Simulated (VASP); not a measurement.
# TaTc (Pm-3m) in VASP: further runs, part 2 of 2

VASP 6.6.1. Earlier steps stand in the parts before.

**3. Single point, PBEsol**

This run uses another cell than the first one, of 15.34 Å³/atom.

INCAR reads:

```
SYSTEM = TaTc
ALGO = Normal ; EDIFF = 1E-6
ENCUT = 520 ; GGA = PS
ISIF = 2 ; ISMEAR = 1
LASPH = .TRUE. ; LCHARG = .FALSE.
LREAL = .FALSE. ; LWAVE = .FALSE.
NBANDS = 19 ; NELM = 80
PREC = Accurate ; SIGMA = 0.1
```

KPOINTS reads:

```
k-points
0
G
  13 13 13
  0 0 0
```

POSCAR reads:

```
TaTc
1.0
    3.1308293067      0.0000000000      0.0000000000
    0.0000000000      3.1308293067      0.0000000000
    0.0000000000      0.0000000000      3.1308293067
Ta Tc
1 1
Direct
    0.0000000000      0.0000000000      0.0000000000
    0.5000000000      0.5000000000      0.5000000000
```

Potentials or basis: VASP PAW PBE potentials, release 64 (Ta_pv, Tc_pv).

Started as:

```console
cat potpaw_PBE.64/Ta_pv/POTCAR potpaw_PBE.64/Tc_pv/POTCAR > POTCAR
mpirun -np 1 vasp_std > vasp.out
```

Wall time 13 s (1 thread of Intel Xeon 6975P-C (Granite Rapids), shared host); peak memory 0.17 GiB.

It converged, with:

```
Free energy            : -24.7636 eV
Pressure               : 5.7 GPa
Band gap on the k mesh : zero (bands 12 and 13 overlap by 1.72 eV)
```

Levels at points of the mesh, in eV from the Fermi level:
| k point | band 10 | band 11 | band 12 | band 13 | band 14 | band 15 |
| --- | --- | --- | --- | --- | --- | --- |
| (0.00, 0.00, 0.00) | -1.43 | -1.43 | -1.43 | 2.06 | 2.06 | 5.24 |

Caveat: the PAW data sets were made with another functional, which shifts forces and pressure a little; spin-orbit coupling is left out, which moves the levels of the heavy elements.

**4. Single point, PBEsol**

This run uses another cell than the first one, of 15.66 Å³/atom.

INCAR reads:

```
SYSTEM = TaTc
PREC     = Accurate       ! precision mode
ENCUT    = 520            ! plane-wave cutoff, eV
EDIFF    = 1E-6           ! SCF threshold, eV
ISMEAR   = 1              ! smearing method
SIGMA    = 0.1            ! smearing width, eV
LREAL    = .FALSE.        ! projectors in reciprocal space
LASPH    = .TRUE.         ! aspherical terms in the spheres
NELM     = 60             ! most SCF steps
ALGO     = Normal         ! electronic algorithm
ISIF     = 2              ! what is computed and relaxed
LWAVE    = .FALSE.        ! write WAVECAR
LCHARG   = .TRUE.         ! write CHGCAR
GGA      = PS             ! functional
LELF     = .TRUE.         ! ELF
LVHAR    = .TRUE.       
NBANDS   = 19             ! bands
```

KPOINTS reads:

```
regular mesh
0
G
  13 13 13
  0 0 0
```

POSCAR reads:

```
TaTc
1.0
    3.1519842005      0.0000000000      0.0000000000
    0.0000000000      3.1519842005      0.0000000000
    0.0000000000      0.0000000000      3.1519842005
Ta Tc
1 1
Direct
    0.0000000000      0.0000000000      0.0000000000
    0.5000000000      0.5000000000      0.5000000000
```

Potentials or basis: VASP PAW PBE potentials, release 64 (Ta_pv, Tc_pv).

Started as:

```console
cat potpaw_PBE.64/Ta_pv/POTCAR potpaw_PBE.64/Tc_pv/POTCAR > POTCAR
mpirun -np 1 vasp_std > vasp.out
```

OUTCAR:

```text
SYSTEM = TaTc
   PREC = Accurate
   ENCUT = 520
   EDIFF = 1E-6
   ISMEAR = 1
   LREAL = .FALSE.
   LASPH = .TRUE.
   NELM = 60
   ISIF = 2
   GGA = PS

 ion  position               nearest neighbor table
   1  0.000  0.000  0.000-   2 2.73   2 2.73   2 2.73   2 2.73   2 2.73   2 2.73   2 2.73   2 2.73

   2  0.500  0.500  0.500-   1 2.73   1 2.73   1 2.73   1 2.73   1 2.73   1 2.73   1 2.73   1 2.73

  LATTYP: Found a simple cubic cell.
 ALAT       =     3.1519842005

  Lattice vectors:

 A1 = (   3.1519842005,   0.0000000000,   0.0000000000)
 A2 = (   0.0000000000,   3.1519842005,   0.0000000000)
 A3 = (   0.0000000000,   0.0000000000,   3.1519842005)

Analysis of symmetry for initial positions (statically):
=====================================================================
 Subroutine PRICEL returns:
 Original cell was already a primitive cell.

 Routine SETGRP: Setting up the symmetry group for a
 simple cubic supercell.

 Subroutine GETGRP returns: Found 48 space group operations
 (whereof 48 operations were pure point group operations)
 out of a pool of 48 trial point group operations.

The static configuration has the point symmetry O_h .

[... 157 lines left out ...]
  free energy    TOTEN  =       -24.77500588 eV

  energy without entropy =      -24.77367597  energy(sigma->0) =      -24.77456258

 E-fermi :   9.4897     XC(G=0): -13.4512

 val. band max:        9.4845086772   @ k =   0.4615   0.4615   0.1538
 cond. band min:       9.5173594608   @ k =   0.4615   0.1538   0.0769
 fundamental gap:      0.0328507836
 Fermi energy:         9.4897068694

 k-point     1 :       0.0000    0.0000    0.0000
  band No.  band energies     occupation
      1     -29.2937      2.00000
      2     -29.2937      2.00000
      3     -29.2937      2.00000
      4     -24.8538      2.00000
      5     -24.8538      2.00000
      6     -24.8538      2.00000
[... 505 lines left out ...]
      6     -24.8655      2.00000
[... 11 lines left out ...]
     18      15.5349      0.00000
     19      20.6550      0.00000

 [... further k-points ...]

------------------------ aborting loop because EDIFF is reached ----------------------------------------

  FORCE on cell =-STRESS in cart. coord.  units (eV):
  Direction    XX          YY          ZZ          XY          YZ          ZX
  --------------------------------------------------------------------------------------
  -------------------------------------------------------------------------------------
  Total       -0.0038248     -0.0038248     -0.0038248      0.0000000      0.0000000      0.0000000
  in kB       -0.1956878     -0.1956878     -0.1956878      0.0000000      0.0000000      0.0000000
  external PRESSURE =      -0.1956878 kB  Pullay stress =       0.0000000 kB

 VOLUME and BASIS-vectors are now :
 -----------------------------------------------------------------------------
  energy-cutoff  :      520.00
  volume of cell :       31.31
      direct lattice vectors                 reciprocal lattice vectors
     3.151984200  0.000000000  0.000000000     0.317260474  0.000000000  0.000000000
     0.000000000  3.151984200  0.000000000     0.000000000  0.317260474  0.000000000
     0.000000000  0.000000000  3.151984200     0.000000000  0.000000000  0.317260474

 POSITION                                       TOTAL-FORCE (eV/Angst)
 -----------------------------------------------------------------------------------
      0.00000      0.00000      0.00000         0.000000      0.000000      0.000000
      1.57599      1.57599      1.57599         0.000000      0.000000      0.000000
 -----------------------------------------------------------------------------------
    total drift:                                0.000000      0.000000     -0.000000

  FREE ENERGIE OF THE ION-ELECTRON SYSTEM (eV)
  ---------------------------------------------------
  free  energy   TOTEN  =       -24.7750058794 eV

  energy  without entropy=      -24.7736759690  energy(sigma->0) =      -24.77456258
```

stdout:

```text
POSCAR found type information on POSCAR TaTc
 POSCAR found :  2 types and       2 ions
 scaLAPACK will be used
 -----------------------------------------------------------------------------
|                                                                             |
|                                                                             |
|     You enforced a specific xc type in the INCAR file but a different       |
|     I HOPE YOU KNOW WHAT YOU ARE DOING!                                     |
|                                                                             |
 -----------------------------------------------------------------------------

 LDA part: xc-table for (Slater+PW92), standard interpolation
 POSCAR, INCAR and KPOINTS ok, starting setup
 FFT: planning ... GRIDC
 FFT: planning ... GRID_SOFT
 FFT: planning ... GRID
 WAVECAR not read
 entering main loop
```

Run time: 13 s. Hardware: 1 thread of Intel Xeon 6975P-C (Granite Rapids), shared host; peak memory 0.17 GiB.

Results:

* Free energy: -24.7750 eV
* Pressure: 0.0 GPa
* Band gap on the k mesh: zero (bands 12 and 13 overlap by 1.64 eV)

Levels at points of the mesh, in eV from the Fermi level:
```csv
k point,band 8,band 9,band 10,band 11,band 12,band 13,band 14,band 15,band 16,band 17
"(0.00, 0.00, 0.00)",-5.54,-5.54,-1.39,-1.39,-1.39,2.02,2.02,5.10,5.10,5.10
```

Caveat: the PAW data sets were made with another functional, which shifts forces and pressure a little; spin-orbit coupling is left out, which moves the levels of the heavy elements.

**5. Summary**

| task | cell | cutoff (eV) | gap on the mesh (eV) | pressure (GPa) |
| --- | --- | --- | --- | --- |
| relaxation of cell and atoms | relaxed from a = 3.170 Å, 2 atoms | 600 | none | -0.1 |
| single point | a = 3.131 Å, 2 atoms | 520 | none | 5.7 |
| single point | a = 3.152 Å, 2 atoms | 520 | none | 0.0 |

Alike in all rows: level PBEsol; potentials or basis VASP PAW PBE potentials, release 64 (Ta_pv, Tc_pv); no spin polarisation; k mesh 13 × 13 × 13; smearing methfessel-paxton 0.1 eV.

Caveats: the PAW data sets were made with another functional, which shifts forces and pressure a little; spin-orbit coupling is left out, which moves the levels of the heavy elements.

Total energies depend on the potentials used, so only differences within one code and one set of settings carry meaning.
